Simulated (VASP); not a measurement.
Level of theory: revPBE GGA, VASP's PBE PAW potentials (set 64) (plane waves; VASP 6.6.1).

The input files of a VASP run:

**POSCAR**
```
KI
1
    0.0000000000     3.6962572220     3.6962572220
    3.6962572220     0.0000000000     3.6962572220
    3.6962572220     3.6962572220     0.0000000000
K I
1 1
Direct
  0.0000000000   0.0000000000   0.0000000000
  0.5000000000   0.5000000000   0.5000000000
```

### KPOINTS
```
Regular mesh
0
Gamma
7 7 7
0 0 0
```

### INCAR
```
SYSTEM = KI
PREC = Accurate
ENCUT = 520
EDIFF = 1E-7
NELM = 100
ALGO = Normal
LREAL = .FALSE.
LASPH = .TRUE.
ISMEAR = -5
GGA = RE
LMAXMIX = 4
LWAVE = .FALSE.
LCHARG = .TRUE.
LORBIT = 11
NEDOS = 601
ISIF = 2
```

POTCAR, in this order: K_sv I (PBE.64 set). Program: vasp_std.

Output of the run:

File OUTCAR:
```
 ion  position               nearest neighbor table
   1  0.000  0.000  0.000-
   2  0.500  0.500  0.500-
  LATTYP: Found a face centered cubic cell.
 ALAT       =     7.3925144440
 Subroutine PRICEL returns:
 Original cell was already a primitive cell.
 Subroutine GETGRP returns: Found 48 space group operations
The static configuration has the point symmetry O_h .
The dynamic configuration has the point symmetry O_h .
 Subroutine INISYM returns: Found 48 space group operations
 Subroutine IBZKPT returns following result:
 Found     20 irreducible k-points:

 Following reciprocal coordinates:
            Coordinates               Weight
  0.000000  0.000000  0.000000      1.000000
  0.142857  0.000000  0.000000      8.000000
  0.285714  0.000000  0.000000      8.000000
  0.428571  0.000000  0.000000      8.000000
  0.142857  0.142857  0.000000      6.000000
  0.285714  0.142857  0.000000     24.000000
  0.428571  0.142857  0.000000     24.000000
 -0.428571  0.142857  0.000000     24.000000
 -0.285714  0.142857  0.000000     24.000000
 -0.142857  0.142857  0.000000     12.000000
  0.285714  0.285714  0.000000      6.000000
  0.428571  0.285714  0.000000     24.000000
 -0.428571  0.285714  0.000000     24.000000
 -0.285714  0.285714  0.000000     12.000000
  0.428571  0.428571  0.000000      6.000000
 -0.428571  0.428571  0.000000     12.000000
  0.428571  0.285714  0.142857     24.000000
 -0.428571  0.285714  0.142857     48.000000
 -0.428571  0.428571  0.142857     24.000000
 -0.285714  0.428571  0.142857     24.000000
   k-points           NKPTS =     20   k-points in BZ     NKDIM =     20   number of bands    NBANDS=     12
   number of dos      NEDOS =    601   number of ions     NIONS =      2
   total plane-waves  NPLWV =  64000
   dimension x,y,z NGX =    40 NGY =   40 NGZ =   40
   dimension x,y,z NGXF=    80 NGYF=   80 NGZF=   80
   ions per type =               1   1
   PREC   = accura    normal or accurate (medium, high low for compatibility)
   ISTART =      0    job   : 0-new  1-cont  2-samecut
   ICHARG =      2    charge: 1-file 2-atom 10-const
   ISPIN  =      1    spin polarized calculation?
   LNONCOLLINEAR =      F non collinear calculations
   LSORBIT =      F    spin-orbit coupling
   INIWAV =      1    electr: 0-lowe 1-rand  2-diag
   ENCUT  =  520.0 eV  38.22 Ry    6.18 a.u.   9.72  9.72  9.72*2*pi/ulx,y,z
   NELM   =    100;   NELMIN=  2; NELMDL= -5     # of ELM steps
   EDIFF  = 0.1E-06   stopping-criterion for ELM
   LREAL  =      F    real-space projection
   NLSPLINE    = F    spline interpolate recip. space projectors
   LMAXMIX     =    4 max onsite mixed and CHGCAR
   VOSKOWN=      0    Vosko Wilk Nusair interpolation
   EDIFFG = 0.1E-05   stopping-criterion for IOM
   NSW    =      0    number of steps for IOM
   NBLOCK =      1;   KBLOCK =      1    inner block; outer block
   IBRION =     -1    ionic relax: 0-MD 1-quasi-New 2-CG
   NFREE  =      0    steps in history (QN), initial steepest desc. (CG)
   ISIF   =      2    stress and relaxation
   ISYM   =      2    0-nonsym 1-usesym 2-fastsym
   TEIN   =    0.0    initial temperature
   TEBEG  =    0.0;   TEEND  =   0.0 temperature during run
   SMASS  =  -3.00    Nose mass-parameter (am)
   PSTRESS=    0.0 pullay stress
   NELECT =      16.0000    total number of electrons
   EFERMI =   0.00;   METHOD = LEGACY
   ISMEAR =    -5;   SIGMA  =   0.20  broadening in eV -4-tet -1-fermi 0-gaus
   IALGO  =     38    algorithm
   LDIAG  =      T    sub-space diagonalisation (order eigenvalues)
   IMIX   =      4    mixing-type and parameters
     AMIX     =   0.40;   BMIX     =  1.00
     AMIX_MAG =   1.60;   BMIX_MAG =  1.00
...
```

OSZICAR:
```
       N       E                     dE             d eps       ncg     rms          rms(c)
DAV:   1     0.970346047212E+02    0.97035E+02   -0.65780E+03   480   0.112E+03
DAV:   2     0.123366020729E+01   -0.95801E+02   -0.91828E+02   572   0.245E+02
DAV:   3    -0.504019505142E+01   -0.62739E+01   -0.62542E+01   624   0.601E+01
DAV:   4    -0.535230530835E+01   -0.31211E+00   -0.31177E+00   868   0.113E+01
DAV:   5    -0.535353631981E+01   -0.12310E-02   -0.12310E-02   636   0.689E-01    0.238E+00
DAV:   6    -0.524872207622E+01    0.10481E+00   -0.16257E-01   596   0.224E+00    0.178E+00
DAV:   7    -0.525038064819E+01   -0.16586E-02   -0.17531E-01   608   0.228E+00    0.837E-01
DAV:   8    -0.526474098416E+01   -0.14360E-01   -0.22356E-02   584   0.111E+00    0.120E-01
DAV:   9    -0.526613608370E+01   -0.13951E-02   -0.26418E-03   612   0.316E-01    0.744E-02
DAV:  10    -0.526650542353E+01   -0.36934E-03   -0.46066E-04   576   0.143E-01    0.222E-02
DAV:  11    -0.526658669110E+01   -0.81268E-04   -0.10657E-04   604   0.723E-02    0.170E-02
DAV:  12    -0.526659868532E+01   -0.11994E-04   -0.18458E-05   588   0.319E-02    0.103E-02
DAV:  13    -0.526660070607E+01   -0.20207E-05   -0.40946E-06   596   0.139E-02    0.322E-03
DAV:  14    -0.526660070693E+01   -0.85743E-09   -0.19273E-07   612   0.335E-03
   1 F= -.52666007E+01 E0= -.52666007E+01  d E =0.000000E+00
```

OUTCAR:
```
------------------------ aborting loop because EDIFF is reached ----------------------------------------
  FORCE on cell =-STRESS in cart. coord.  units (eV):
  Direction    XX          YY          ZZ          XY          YZ          ZX
  --------------------------------------------------------------------------------------
  Total        0.0066529      0.0066529      0.0066529      0.0000000      0.0000000     -0.0000000
  in kB        0.1055378      0.1055378      0.1055378      0.0000000      0.0000000     -0.0000000
  external PRESSURE =       0.1055378 kB  Pullay stress =       0.0000000 kB
  volume of cell :      101.00
      direct lattice vectors                 reciprocal lattice vectors
     0.000000000  3.696257222  3.696257222    -0.135271971  0.135271971  0.135271971
     3.696257222  0.000000000  3.696257222     0.135271971 -0.135271971  0.135271971
     3.696257222  3.696257222  0.000000000     0.135271971  0.135271971 -0.135271971
  FREE ENERGIE OF THE ION-ELECTRON SYSTEM (eV)
  ---------------------------------------------------
  free  energy   TOTEN  =        -5.2666007069 eV

  energy  without entropy=       -5.2666007069  energy(sigma->0) =       -5.26660071

 total charge

# of ion       s       p       d       tot
------------------------------------------
    1        1.956   5.603   0.015   7.574
    2        1.490   2.856   0.000   4.347
--------------------------------------------------
tot          3.446   8.459   0.016  11.921
```
(Selected blocks of OUTCAR.)

### OUTCAR
```
 val. band max:       -0.9524606105   @ k =   0.0000   0.0000   0.0000

 cond. band min:       2.9912929619   @ k =   0.0000   0.0000   0.0000


 Fermi energy:        -0.9515387852

 k-point     1 :       0.0000    0.0000    0.0000
  band No.  band energies     occupation
      1     -29.8158      2.00000
      2     -13.2542      2.00000
      3     -13.2542      2.00000
      4     -13.2542      2.00000
      5     -11.2394      2.00000
      6      -0.9525      2.00000
      7      -0.9525      2.00000
      8      -0.9525      2.00000
      9       2.9913      0.00000
     10       5.7208      0.00000
     11       5.7208      0.00000
     12       5.7208      0.00000

 k-point     2 :       0.1429    0.0000    0.0000
  band No.  band energies     occupation
      1     -29.8156      2.00000
      2     -13.2658      2.00000
      3     -13.2545      2.00000
      4     -13.2545      2.00000
      5     -11.2129      2.00000
      6      -1.1873      2.00000
      7      -0.9986      2.00000
      8      -0.9986      2.00000
      9       3.3989      0.00000
     10       5.6384      0.00000
     11       5.9090      0.00000
     12       5.9090      0.00000

 k-point     3 :       0.2857    0.0000    0.0000
  band No.  band energies     occupation
      1     -29.8153      2.00000
      2     -13.2911      2.00000
      3     -13.2552      2.00000
      4     -13.2552      2.00000
      5     -11.1536      2.00000
      6      -1.6184      2.00000
      7      -1.0976      2.00000
      8      -1.0976      2.00000
      9       4.1826      0.00000
     10       5.7680      0.00000
     11       6.3764      0.00000
     12       6.3765      0.00000

 k-point     4 :       0.4286    0.0000    0.0000
  band No.  band energies     occupation
      1     -29.8150      2.00000
      2     -13.3106      2.00000
      3     -13.2557      2.00000
      4     -13.2557      2.00000
      5     -11.1063      2.00000
      6      -1.9056      2.00000
...
```

Unless said otherwise, spin-orbit coupling is left out, though it shifts the bands of the heavy elements here.

The compound is KI in the rock salt structure. It was relaxed first, which changed the volume by +14 %.
